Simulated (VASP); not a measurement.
Level of theory: PBE GGA, VASP's PBE PAW potentials (set 64) (plane waves; VASP).

Input for VASP

KPOINTS:
```
Automatic mesh
0
Gamma
9 6 1
0 0 0
```

POSCAR:
```
AuZn(110) slab
1.0
  3.1858868945   0.0000000000   0.0000000000
  0.0000000000   4.5055247361   0.0000000000
  0.0000000000   0.0000000000  26.4347013083
Zn Au
5 5
Cartesian
  1.5929434472   0.0000000000   8.6734007983
  1.5929434472   2.2527623680  10.9513556681
  1.5929434472   0.0000000000  13.2173506541
  1.5929434472   2.2527623680  15.4833456402
  1.5929434472   0.0000000000  17.7613005100
  0.0000000000   2.2527623680   8.7281913534
  3.1858868945   0.0000000000  11.0175495612
  0.0000000000   2.2527623680  13.2173506541
  0.0000000000   0.0000000000  15.4171517471
  3.1858868945   2.2527623680  17.7065099549
```

**INCAR**
```
SYSTEM = AuZn(110) slab
PREC = Normal
ENCUT = 400
EDIFF = 1E-6
NELM = 100
ALGO = Normal
LREAL = .FALSE.
LASPH = .TRUE.
ISMEAR = 1
SIGMA = 0.1
GGA = PE
LMAXMIX = 6
LWAVE = .FALSE.
LCHARG = .FALSE.
NELMIN = 4
LDIPOL = .TRUE.
IDIPOL = 3
DIPOL = 0.5 0.5 0.5
LVHAR = .TRUE.
LORBIT = 11
```

POTCAR, in this order: Zn Au (PBE.64 set). Program: vasp_std. Read from the step before: WAVECAR.

The resulting files:

OSZICAR:
```
       N       E                     dE             d eps       ncg     rms          rms(c)
DAV:   1    -0.224929486148E+02   -0.22493E+02   -0.65831E-05  3654   0.166E-01    0.153E-02
DAV:   2    -0.224929375184E+02    0.11096E-04   -0.69231E-05  3737   0.176E-01    0.905E-03
DAV:   3    -0.224929356805E+02    0.18379E-05   -0.48983E-06  2097   0.420E-02    0.233E-03
DAV:   4    -0.224929358376E+02   -0.15716E-06   -0.19682E-06  2119   0.791E-03
   1 F= -.22492936E+02 E0= -.22493102E+02  d E =0.497971E-03
```

File OUTCAR:
```
------------------------ aborting loop because EDIFF is reached ----------------------------------------
  FORCE on cell =-STRESS in cart. coord.  units (eV):
  Direction    XX          YY          ZZ          XY          YZ          ZX
  --------------------------------------------------------------------------------------
  Total       -3.9058566     -5.1132020     -0.3812966      0.0000000      0.0000000      0.0000000
  in kB      -16.4921294    -21.5900373     -1.6099906      0.0000000      0.0000000      0.0000000
  external PRESSURE =     -13.2307191 kB  Pullay stress =       0.0000000 kB
  volume of cell :      379.45
      direct lattice vectors                 reciprocal lattice vectors
     3.185886894  0.000000000  0.000000000     0.313884338  0.000000000  0.000000000
     0.000000000  4.505524736  0.000000000     0.000000000  0.221949730  0.000000000
     0.000000000  0.000000000 26.434701308     0.000000000  0.000000000  0.037829064
 POSITION                                       TOTAL-FORCE (eV/Angst)
 -----------------------------------------------------------------------------------
      1.59294      0.00000      8.67340         0.000000      0.000000      0.003090
      1.59294      2.25276     10.95136         0.000000      0.000000     -0.017198
      1.59294      0.00000     13.21735         0.000000      0.000000      0.000000
      1.59294      2.25276     15.48335         0.000000      0.000000      0.017198
      1.59294      0.00000     17.76130         0.000000      0.000000     -0.003090
      0.00000      2.25276      8.72819         0.000000      0.000000      0.011950
      0.00000      0.00000     11.01755         0.000000     -0.000000     -0.007325
      0.00000      2.25276     13.21735         0.000000      0.000000      0.000000
      0.00000      0.00000     15.41715         0.000000      0.000000      0.007325
      0.00000      2.25276     17.70651         0.000000      0.000000     -0.011950
 -----------------------------------------------------------------------------------
    total drift:                                0.000000      0.000000      0.000000
  FREE ENERGIE OF THE ION-ELECTRON SYSTEM (eV)
  ---------------------------------------------------
  free  energy   TOTEN  =       -22.4929358376 eV

  energy  without entropy=      -22.4934338084  energy(sigma->0) =      -22.49310183

 total charge

# of ion       s       p       d       tot
------------------------------------------
    1        0.558   0.325   9.750  10.633
    2        0.521   0.407   9.768  10.697
    3        0.519   0.429   9.769  10.717
    4        0.521   0.407   9.768  10.697
    5        0.558   0.325   9.750  10.633
    6        0.620   0.283   8.708   9.611
    7        0.626   0.353   8.706   9.685
    8        0.617   0.363   8.709   9.689
    9        0.626   0.353   8.706   9.685
   10        0.620   0.283   8.708   9.611
--------------------------------------------------
tot          5.788   3.529  92.342 101.659
```
(Selected blocks of OUTCAR.)

OUTCAR:
```
 val. band max:       -0.0340350603   @ k =   0.4444   0.3333   0.0000

 cond. band min:       0.0502710742   @ k =   0.2222   0.3333   0.0000


 Fermi energy:         0.0057513643

 k-point     1 :       0.0000    0.0000    0.0000
  band No.  band energies     occupation
      1      -9.8604      2.00000
      2      -8.9056      2.00000
      3      -8.0665      2.00000
      4      -7.8605      2.00000
      5      -7.7669      2.00000
      6      -7.7450      2.00000
      7      -7.7179      2.00000
      8      -7.6776      2.00000
      9      -7.6238      2.00000
     10      -7.4987      2.00000
     11      -7.4536      2.00000
     12      -7.4305      2.00000
     13      -7.3480      2.00000
     14      -7.2732      2.00000
     15      -7.2457      2.00000
     16      -7.2317      2.00000
     17      -7.2082      2.00000
     18      -7.2047      2.00000
     19      -7.1539      2.00000
     20      -7.1420      2.00000
     21      -6.9801      2.00000
     22      -6.9407      2.00000
     23      -6.9403      2.00000
     24      -6.8304      2.00000
     25      -6.8022      2.00000
     26      -6.7916      2.00000
     27      -6.7869      2.00000
     28      -6.7236      2.00000
     29      -6.0665      2.00000
     30      -6.0300      2.00000
     31      -5.1746      2.00000
     32      -5.1635      2.00000
     33      -5.1101      2.00000
     34      -4.9578      2.00000
     35      -4.7727      2.00000
     36      -4.7031      2.00000
     37      -4.5964      2.00000
     38      -4.2820      2.00000
     39      -4.1733      2.00000
     40      -4.0665      2.00000
     41      -4.0488      2.00000
     42      -4.0004      2.00000
     43      -3.8805      2.00000
     44      -3.7736      2.00000
     45      -3.7357      2.00000
     46      -3.6888      2.00000
     47      -3.6070      2.00000
     48      -3.5380      2.00000
     49      -3.5132      2.00000
     50      -3.3518      2.00000
     51      -3.2855      2.00000
...
```

Unless said otherwise, spin-orbit coupling is left out, though it shifts the bands of the heavy elements here.

The cell is a thin slab with vacuum, built from AuZn (CsCl type): (110) face.
